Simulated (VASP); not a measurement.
Method: PBE GGA, VASP's PBE PAW potentials (set 64) (plane waves; VASP 6.6.1).

Input for VASP

INCAR:
```
ALGO = Normal
EDIFF = 1E-8
ENCUT = 300
GGA = PE
IBRION = 8
ISIF = 2
ISMEAR = -1
LASPH = T
LCHARG = F
LEPSILON = F
LMAXMIX = 4
LREAL = F
LWAVE = F
NELM = 100
NSW = 1
PREC = Accurate
SIGMA = 0.1
SYSTEM = In
```

KPOINTS:
```
K-points
0
Gamma
 9 9 10
```

**POSCAR**
```
In
3.3774070
 -0.4811383407   0.4811383407   0.7328107036
  0.4811383407  -0.4811383407   0.7328107036
  0.4811383407   0.4811383407  -0.7328107036
In
1
Cart
  0.0000000000   0.0000000000   0.0000000000
```

POTCAR, in this order: In_d (PBE.64 set). Program: vasp_std.

What VASP printed:

**OUTCAR**
```
 ion  position               nearest neighbor table
   1  0.000  0.000  0.000-
  LATTYP: Found a body centered tetragonal cell.
 ALAT       =     3.2500000000
 C/A-ratio  =     1.5230769231
 Subroutine PRICEL returns:
 Original cell was already a primitive cell.
 Subroutine GETGRP returns: Found 16 space group operations
The static configuration has the point symmetry D_4h.
The dynamic configuration has the point symmetry D_4h.
 Subroutine INISYM returns: Found 16 space group operations
 Subroutine IBZKPT returns following result:
 Found    230 irreducible k-points:

 Following reciprocal coordinates:
            Coordinates               Weight
  0.000000  0.000000  0.000000      1.000000
  0.111111  0.000000  0.000000      4.000000
  0.222222  0.000000 -0.000000      4.000000
  0.333333 -0.000000  0.000000      4.000000
  0.444444  0.000000 -0.000000      4.000000
  0.111111  0.111111  0.000000      2.000000
  0.222222  0.111111 -0.000000      4.000000
  0.333333  0.111111  0.000000      4.000000
  0.444444  0.111111  0.000000      4.000000
...
```

File OSZICAR:
```
       N       E                     dE             d eps       ncg     rms          rms(c)
DAV:   1     0.563891374908E+02    0.56389E+02   -0.48704E+03  4680   0.112E+03
DAV:   2    -0.692354464534E+00   -0.57081E+02   -0.56402E+02  4668   0.238E+02
DAV:   3    -0.253774026445E+01   -0.18454E+01   -0.18421E+01  5314   0.516E+01
DAV:   4    -0.257700038468E+01   -0.39260E-01   -0.39252E-01  5938   0.713E+00
DAV:   5    -0.257853527622E+01   -0.15349E-02   -0.15349E-02  5520   0.117E+00    0.228E+00
DAV:   6    -0.255680348934E+01    0.21732E-01   -0.37946E-02  5240   0.419E+00    0.116E+00
DAV:   7    -0.255165256434E+01    0.51509E-02   -0.13041E-02  5314   0.230E+00    0.245E-01
DAV:   8    -0.255127392368E+01    0.37864E-03   -0.67601E-04  5216   0.528E-01    0.299E-02
DAV:   9    -0.255127898961E+01   -0.50659E-05   -0.12395E-05  6402   0.473E-02    0.105E-02
DAV:  10    -0.255127952493E+01   -0.53532E-06   -0.77880E-07  5012   0.981E-03    0.197E-03
DAV:  11    -0.255127948260E+01    0.42332E-07   -0.47173E-08  5370   0.213E-03    0.104E-03
DAV:  12    -0.255127941834E+01    0.64259E-07   -0.40328E-09  2678   0.119E-03    0.223E-04
DAV:  13    -0.255127941808E+01    0.25739E-09   -0.38927E-10  2594   0.235E-04
   1 F= -.25512794E+01 E0= -.25432850E+01  d E =-.159889E-01
 Linear response reoptimize wavefunctions
DAV:   1    -0.255127941640E+01    0.16869E-08   -0.14276E-10  2758   0.175E-04
DAV:   2    -0.255127941640E+01   -0.18190E-11   -0.41145E-11  2566   0.691E-05
 Linear response DOF=           2
 Linear response progress:
  Degree of freedom:   1/  2
       N       E                     dE             d eps       ncg     rms          rms(c)
RMM:   1    -0.222931854424E+00   -0.22293E+00   -0.15584E-01 10932   0.576E+00
RMM:   2    -0.225916724236E+00   -0.29849E-02   -0.15135E-02 13558   0.124E+00    0.595E-02
RMM:   3    -0.225633714341E+00    0.28301E-03   -0.11504E-03 13885   0.351E-01    0.199E-02
RMM:   4    -0.225393835343E+00    0.23988E-03   -0.76776E-05 14117   0.946E-02    0.163E-02
RMM:   5    -0.225254087302E+00    0.13975E-03   -0.98385E-06 13964   0.319E-02    0.480E-03
RMM:   6    -0.225222545029E+00    0.31542E-04   -0.15211E-06 14738   0.114E-02    0.152E-03
RMM:   7    -0.225225370881E+00   -0.28259E-05   -0.27623E-07 14558   0.392E-03    0.332E-04
RMM:   8    -0.225224954216E+00    0.41667E-06   -0.60532E-08 15527   0.147E-03    0.248E-04
RMM:   9    -0.225224656180E+00    0.29804E-06    0.14411E-08 15706   0.645E-04    0.189E-04
RMM:  10    -0.225224128982E+00    0.52720E-06    0.21543E-07 14931   0.384E-04    0.793E-05
RMM:  11    -0.225224103234E+00    0.25748E-07    0.16909E-07 16112   0.210E-04    0.857E-05
RMM:  12    -0.225224182290E+00   -0.79057E-07    0.11194E-07 16063   0.130E-04    0.117E-04
RMM:  13    -0.225223911471E+00    0.27082E-06    0.77971E-08 15727   0.101E-04    0.649E-06
RMM:  14    -0.225223890278E+00    0.21193E-07    0.50212E-08 15631   0.858E-05    0.800E-06
RMM:  15    -0.225223901029E+00   -0.10752E-07    0.32874E-08 10712   0.772E-05    0.662E-06
RMM:  16    -0.225223915855E+00   -0.14826E-07    0.22508E-08  9821   0.732E-05    0.257E-06
RMM:  17    -0.225223917134E+00   -0.12794E-08    0.14712E-08  7535   0.709E-05    0.876E-07
 Linear response progress:
  Degree of freedom:   2/  2
       N       E                     dE             d eps       ncg     rms          rms(c)
RMM:   1    -0.223382358475E+00   -0.22338E+00   -0.15749E-01  6181   0.579E+00
RMM:   2    -0.226290107800E+00   -0.29077E-02   -0.14630E-02  7640   0.123E+00    0.561E-02
RMM:   3    -0.226047664645E+00    0.24244E-03   -0.10851E-03  7881   0.339E-01    0.173E-02
RMM:   4    -0.225845934401E+00    0.20173E-03   -0.77340E-05  8219   0.947E-02    0.159E-02
RMM:   5    -0.225717439875E+00    0.12849E-03   -0.89670E-06  7869   0.309E-02    0.416E-03
RMM:   6    -0.225686882449E+00    0.30557E-04   -0.13986E-06  8390   0.111E-02    0.145E-03
RMM:   7    -0.225683769874E+00    0.31126E-05   -0.25242E-07  8321   0.381E-03    0.313E-04
RMM:   8    -0.225681832643E+00    0.19372E-05   -0.55674E-08  8694   0.144E-03    0.202E-04
RMM:   9    -0.225681851169E+00   -0.18526E-07    0.12281E-08  8851   0.608E-04    0.131E-04
RMM:  10    -0.225681876731E+00   -0.25562E-07    0.82196E-08  8599   0.377E-04    0.119E-04
RMM:  11    -0.225681882552E+00   -0.58215E-08    0.57199E-08  9168   0.211E-04    0.144E-04
 Linear response finished
```

File OUTCAR:
```
------------------------ aborting loop because EDIFF is reached ----------------------------------------

   1 f/i=    0.202491 THz     1.272286 2PiTHz    6.754358 cm-1     0.837433 meV
             X         Y         Z           dx          dy          dz
      0.000000  0.000000  0.000000     0.000000    0.000000    1.000000

   2 f/i=    0.529728 THz     3.328380 2PiTHz   17.669826 cm-1     2.190778 meV
             X         Y         Z           dx          dy          dz
      0.000000  0.000000  0.000000     0.000000    1.000000    0.000000

   3 f/i=    0.529728 THz     3.328380 2PiTHz   17.669826 cm-1     2.190778 meV
             X         Y         Z           dx          dy          dz
      0.000000  0.000000  0.000000     1.000000    0.000000    0.000000

 ELASTIC MODULI CONTR FROM IONIC RELAXATION (kBar)
 Direction    XX          YY          ZZ          XY          YZ          ZX
 --------------------------------------------------------------------------------
 XX           0.0000      0.0000      0.0000      0.0000      0.0000      0.0000
 YY           0.0000      0.0000      0.0000      0.0000      0.0000      0.0000
 ZZ           0.0000      0.0000      0.0000      0.0000      0.0000      0.0000
 XY           0.0000      0.0000      0.0000      0.0000      0.0000      0.0000
 YZ           0.0000      0.0000      0.0000      0.0000      0.0000      0.0000
 ZX           0.0000      0.0000      0.0000      0.0000      0.0000      0.0000
 --------------------------------------------------------------------------------
```
(Selected blocks of OUTCAR.)

With one atom in the cell, all three modes at Γ are acoustic: rigid translations, whose frequency should be zero. The small imaginary values printed are numerical residue, not a sign of an unstable crystal.

At this cut-off the stress carries a Pulay error, which pulls relaxed volumes low.

The structure is a typed In crystal. The cell was not relaxed at this level. The run is one of a series of settings (EDIFF = 1E-8, IBRION = 8, LEPSILON = .FALSE., NSW = 1 against the base run), some of them coarse on purpose.
